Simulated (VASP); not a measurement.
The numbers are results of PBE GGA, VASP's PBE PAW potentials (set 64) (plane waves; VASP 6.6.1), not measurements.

VASP input:

File KPOINTS:
```
Automatic
0
gamma
 5 4 1
```

**POSCAR**
```
TlBr(110) slab
1.0
  4.0486651637   0.0000000000   0.0000000000
  0.0000000000   5.7256770685   0.0000000000
  0.0000000000   0.0000000000  29.5347383994
Tl Br
5 5
Direct
  0.0000000000   0.5000000000   0.3061380000
  0.0000000000   0.0000000000   0.4030690000
  0.0000000000   0.5000000000   0.5000000000
  0.0000000000   0.0000000000   0.5969310000
  0.0000000000   0.5000000000   0.6938620000
  0.5000000000   0.0000000000   0.3061380000
  0.5000000000   0.5000000000   0.4030690000
  0.5000000000   0.0000000000   0.5000000000
  0.5000000000   0.5000000000   0.5969310000
  0.5000000000   0.0000000000   0.6938620000
```

INCAR:
```
! general
SYSTEM  = TlBr(110) slab
PREC    = Normal
ENCUT   = 400   ! plane-wave cut-off (eV)
LREAL   = .FALSE.   ! projection in real space or not
LASPH   = .TRUE.   ! aspherical one-centre terms

! electronic loop
EDIFF   = 1E-5   ! SCF stop (eV)
NELM    = 100
NELMIN  = 4
ALGO    = Normal
LMAXMIX = 4

! smearing
ISMEAR  = 0   ! Gaussian
SIGMA   = 0.05

! functional
GGA     = PE

! ions
IBRION  = 2
NSW     = 50
ISIF    = 2   ! forces and stress, cell fixed
EDIFFG  = -0.03   ! ionic stop

! output
LWAVE   = .TRUE.
LCHARG  = .FALSE.

! other
LDIPOL  = .TRUE.
IDIPOL  = 3
DIPOL   = 0.5 0.5 0.5
```

POTCAR, in this order: Tl_d Br (PBE.64 set). Program: vasp_std.

What VASP printed:

File OSZICAR:
```
       N       E                     dE             d eps       ncg     rms          rms(c)
DAV:   1     0.619801515912E+03    0.61980E+03   -0.37833E+04  1208   0.109E+03
DAV:   2     0.380972891781E+02   -0.58170E+03   -0.56560E+03  1324   0.248E+02
DAV:   3    -0.270413674758E+02   -0.65139E+02   -0.64395E+02  1196   0.685E+01
DAV:   4    -0.292014113477E+02   -0.21600E+01   -0.21478E+01  1224   0.130E+01
DAV:   5    -0.292582158007E+02   -0.56804E-01   -0.56776E-01  1328   0.196E+00    0.565E+00
DAV:   6    -0.276027427202E+02    0.16555E+01   -0.24549E+00  1324   0.472E+00    0.344E+00
DAV:   7    -0.273893181796E+02    0.21342E+00   -0.12173E+00  1192   0.287E+00    0.194E+00
DAV:   8    -0.273912087304E+02   -0.18906E-02   -0.19105E-01  1252   0.162E+00    0.443E-01
DAV:   9    -0.273823436341E+02    0.88651E-02   -0.18538E-02  1212   0.454E-01    0.213E-01
DAV:  10    -0.273821247407E+02    0.21889E-03   -0.15518E-02  1280   0.332E-01    0.128E-01
DAV:  11    -0.273819992075E+02    0.12553E-03   -0.21547E-03  1200   0.160E-01    0.439E-02
DAV:  12    -0.273822131801E+02   -0.21397E-03   -0.28558E-04  1200   0.544E-02    0.231E-02
DAV:  13    -0.273825455715E+02   -0.33239E-03   -0.85932E-05   992   0.261E-02    0.156E-02
DAV:  14    -0.273830961092E+02   -0.55054E-03   -0.87714E-05  1064   0.277E-02    0.982E-03
DAV:  15    -0.273833778615E+02   -0.28175E-03   -0.43852E-05   960   0.182E-02    0.421E-03
DAV:  16    -0.273834892201E+02   -0.11136E-03   -0.63313E-06   796   0.724E-03    0.312E-03
DAV:  17    -0.273835779192E+02   -0.88699E-04   -0.76278E-06   796   0.527E-03    0.154E-03
DAV:  18    -0.273836003617E+02   -0.22443E-04   -0.10131E-06   760   0.252E-03    0.845E-04
DAV:  19    -0.273836280225E+02   -0.27661E-04   -0.19523E-06   704   0.252E-03    0.768E-04
DAV:  20    -0.273836398531E+02   -0.11831E-04   -0.45782E-07   756   0.132E-03    0.407E-04
DAV:  21    -0.273836512263E+02   -0.11373E-04   -0.43011E-07   732   0.121E-03    0.452E-04
DAV:  22    -0.273836556537E+02   -0.44274E-05   -0.14335E-07   700   0.853E-04
   1 F= -.27383656E+02 E0= -.27383656E+02  d E =-.273837E+02
       N       E                     dE             d eps       ncg     rms          rms(c)
DAV:   1    -0.273863203980E+02   -0.26692E-02   -0.99280E-01  1092   0.301E+00    0.150E-01
DAV:   2    -0.273877245110E+02   -0.14041E-02   -0.14702E-02  1152   0.512E-01    0.484E-02
DAV:   3    -0.273877221838E+02    0.23272E-05   -0.25696E-04  1372   0.637E-02    0.377E-02
DAV:   4    -0.273877145608E+02    0.76229E-05   -0.25236E-05  1028   0.191E-02
   2 F= -.27387715E+02 E0= -.27387715E+02  d E =-.405891E-02
       N       E                     dE             d eps       ncg     rms          rms(c)
DAV:   1    -0.273857623613E+02    0.19598E-02   -0.89410E+00  1080   0.904E+00    0.453E-01
DAV:   2    -0.273983306360E+02   -0.12568E-01   -0.13189E-01  1156   0.153E+00    0.147E-01
DAV:   3    -0.273983079993E+02    0.22637E-04   -0.23352E-03  1380   0.191E-01    0.114E-01
DAV:   4    -0.273982373440E+02    0.70655E-04   -0.23211E-04  1220   0.571E-02    0.668E-02
DAV:   5    -0.273982295727E+02    0.77713E-05   -0.94610E-05  1052   0.393E-02
   3 F= -.27398230E+02 E0= -.27398230E+02  d E =-.145739E-01
       N       E                     dE             d eps       ncg     rms          rms(c)
DAV:   1    -0.273613396001E+02    0.36898E-01   -0.35873E+01  1080   0.181E+01    0.952E-01
DAV:   2    -0.274116597174E+02   -0.50320E-01   -0.52922E-01  1164   0.305E+00    0.292E-01
DAV:   3    -0.274116008188E+02    0.58899E-04   -0.94478E-03  1380   0.387E-01    0.225E-01
DAV:   4    -0.274113265151E+02    0.27430E-03   -0.95399E-04  1220   0.118E-01    0.130E-01
DAV:   5    -0.274113068526E+02    0.19663E-04   -0.35405E-04  1140   0.899E-02    0.369E-02
DAV:   6    -0.274113530008E+02   -0.46148E-04   -0.13154E-04  1124   0.425E-02    0.167E-02
DAV:   7    -0.274113652697E+02   -0.12269E-04   -0.98706E-06   836   0.110E-02    0.113E-02
DAV:   8    -0.274113812791E+02   -0.16009E-04   -0.28569E-06   728   0.580E-03    0.818E-03
DAV:   9    -0.274113978497E+02   -0.16571E-04   -0.25834E-06   740   0.531E-03    0.303E-03
DAV:  10    -0.274114123938E+02   -0.14544E-04   -0.21150E-06   756   0.429E-03    0.238E-03
DAV:  11    -0.274114190381E+02   -0.66443E-05   -0.69423E-07   756   0.206E-03
   4 F= -.27411419E+02 E0= -.27411419E+02  d E =-.277634E-01
       N       E                     dE             d eps       ncg     rms          rms(c)
DAV:   1    -0.271994996168E+02    0.21191E+00   -0.14499E+02  1080   0.375E+01    0.211E+00
DAV:   2    -0.274003681209E+02   -0.20087E+00   -0.21220E+00  1168   0.616E+00    0.633E-01
DAV:   3    -0.273998764152E+02    0.49171E-03   -0.38448E-02  1392   0.848E-01    0.475E-01
DAV:   4    -0.273986327924E+02    0.12436E-02   -0.41283E-03  1220   0.250E-01    0.269E-01
DAV:   5    -0.273984667327E+02    0.16606E-03   -0.14413E-03  1228   0.158E-01    0.783E-02
DAV:   6    -0.273985962966E+02   -0.12956E-03   -0.42674E-04  1180   0.683E-02    0.311E-02
DAV:   7    -0.273986295039E+02   -0.33207E-04   -0.34552E-05   960   0.197E-02    0.188E-02
DAV:   8    -0.273986765064E+02   -0.47003E-04   -0.11327E-05   776   0.109E-02    0.127E-02
DAV:   9    -0.273987198822E+02   -0.43376E-04   -0.81638E-06   824   0.880E-03    0.448E-03
DAV:  10    -0.273987482545E+02   -0.28372E-04   -0.40927E-06   768   0.583E-03    0.429E-03
DAV:  11    -0.273987656204E+02   -0.17366E-04   -0.20630E-06   748   0.369E-03    0.343E-03
DAV:  12    -0.273987752208E+02   -0.96004E-05   -0.74592E-07   748   0.254E-03
   5 F= -.27398775E+02 E0= -.27398775E+02  d E =-.151196E-01
       N       E                     dE             d eps       ncg     rms          rms(c)
DAV:   1    -0.273019934222E+02    0.96772E-01   -0.80221E+01  1088   0.271E+01    0.139E+00
DAV:   2    -0.274148581040E+02   -0.11286E+00   -0.11844E+00  1188   0.452E+00    0.474E-01
DAV:   3    -0.274143495411E+02    0.50856E-03   -0.20481E-02  1392   0.570E-01    0.360E-01
DAV:   4    -0.274135640560E+02    0.78549E-03   -0.26246E-03  1240   0.199E-01    0.191E-01
DAV:   5    -0.274135104774E+02    0.53579E-04   -0.95235E-04  1232   0.142E-01    0.356E-02
DAV:   6    -0.274135350374E+02   -0.24560E-04   -0.16066E-04  1124   0.434E-02    0.278E-02
DAV:   7    -0.274135422588E+02   -0.72214E-05   -0.96861E-06   828   0.111E-02
   6 F= -.27413542E+02 E0= -.27413542E+02  d E =-.298866E-01
       N       E                     dE             d eps       ncg     rms          rms(c)
DAV:   1    -0.274132737756E+02    0.26126E-03   -0.22696E-01  1096   0.150E+00    0.698E-02
DAV:   2    -0.274135979391E+02   -0.32416E-03   -0.33413E-03  1164   0.253E-01    0.257E-02
DAV:   3    -0.274136001438E+02   -0.22047E-05   -0.60044E-05  1304   0.330E-02    0.198E-02
DAV:   4    -0.274136028010E+02   -0.26573E-05   -0.61543E-06   740   0.123E-02
   7 F= -.27413603E+02 E0= -.27413603E+02  d E =-.299471E-01
       N       E                     dE             d eps       ncg     rms          rms(c)
DAV:   1    -0.274125486383E+02    0.10515E-02   -0.24332E+00  1080   0.410E+00    0.228E-01
DAV:   2    -0.274154692153E+02   -0.29206E-02   -0.32482E-02  1188   0.715E-01    0.776E-02
DAV:   3    -0.274154488552E+02    0.20360E-04   -0.87550E-04  1268   0.126E-01    0.648E-02
DAV:   4    -0.274154241332E+02    0.24722E-04   -0.52732E-05  1096   0.357E-02    0.413E-02
DAV:   5    -0.274153983244E+02    0.25809E-04   -0.77063E-05   932   0.637E-02    0.152E-02
DAV:   6    -0.274154005258E+02   -0.22014E-05   -0.30742E-05  1092   0.178E-02
   8 F= -.27415401E+02 E0= -.27415401E+02  d E =-.179772E-02
```

File OUTCAR:
```
------------------------ aborting loop because EDIFF is reached ----------------------------------------
  FORCE on cell =-STRESS in cart. coord.  units (eV):
  Direction    XX          YY          ZZ          XY          YZ          ZX
  --------------------------------------------------------------------------------------
  Total       -0.2614347     -1.6868010     -0.4079138      0.0000000      0.0000000      0.0000000
  in kB       -0.6117894     -3.9473223     -0.9545685      0.0000000      0.0000000      0.0000000
  external PRESSURE =      -1.8378934 kB  Pullay stress =       0.0000000 kB
  volume of cell :      684.66
      direct lattice vectors                 reciprocal lattice vectors
     4.048665164  0.000000000  0.000000000     0.246994987  0.000000000  0.000000000
     0.000000000  5.725677068  0.000000000     0.000000000  0.174651834  0.000000000
     0.000000000  0.000000000 29.534738399     0.000000000  0.000000000  0.033858434
 POSITION                                       TOTAL-FORCE (eV/Angst)
 -----------------------------------------------------------------------------------
      0.00000      2.86284      9.12856         0.000000      0.000000     -0.003111
      0.00000      0.00000     11.83566         0.000000      0.000000     -0.024965
      0.00000      2.86284     14.76737         0.000000      0.000000      0.000000
      0.00000      0.00000     17.69908         0.000000      0.000000      0.024965
      0.00000      2.86284     20.40618        -0.000000      0.000000      0.003111
      2.02433      0.00000      9.07982         0.000000     -0.000000      0.022866
      2.02433      2.86284     11.82385         0.000000      0.000000      0.025341
      2.02433      0.00000     14.76737         0.000000      0.000000      0.000000
      2.02433      2.86284     17.71089         0.000000     -0.000000     -0.025341
      2.02433      5.72568     20.45492         0.000000     -0.000000     -0.022866
 -----------------------------------------------------------------------------------
    total drift:                               -0.000000      0.000000      0.000000
  FREE ENERGIE OF THE ION-ELECTRON SYSTEM (eV)
  ---------------------------------------------------
  free  energy   TOTEN  =       -27.4154005258 eV

  energy  without entropy=      -27.4154005258  energy(sigma->0) =      -27.41540053

 reached required accuracy - stopping structural energy minimisation
```
(Selected blocks of OUTCAR.)

### CONTCAR
```
TlBr(110) slab
   1.00000000000000
     4.0486651637000000    0.0000000000000000    0.0000000000000000
     0.0000000000000000    5.7256770684999996    0.0000000000000000
     0.0000000000000000    0.0000000000000000   29.5347383993999983
  Tl              Br
     5     5
Direct
     0.0000000000000000    0.5000000000000000    0.3090788492839109
     0.0000000000000000    0.0000000000000000    0.4007368852733478
     0.0000000000000000    0.5000000000000000    0.5000000000000000
     0.0000000000000000    0.0000000000000000    0.5992631147266522
     0.0000000000000000    0.5000000000000000    0.6909211507160889
     0.5000000000000000    0.0000000000000000    0.3074285564830974
     0.5000000000000000    0.5000000000000000    0.4003369165438284
     0.5000000000000000    0.0000000000000000    0.5000000000000000
     0.5000000000000000    0.5000000000000000    0.5996630834561717
     0.5000000000000000    1.0000000000000000    0.6925714435169025
```

The cell is a thin slab with vacuum, built from TlBr (CsCl type): (110) face.
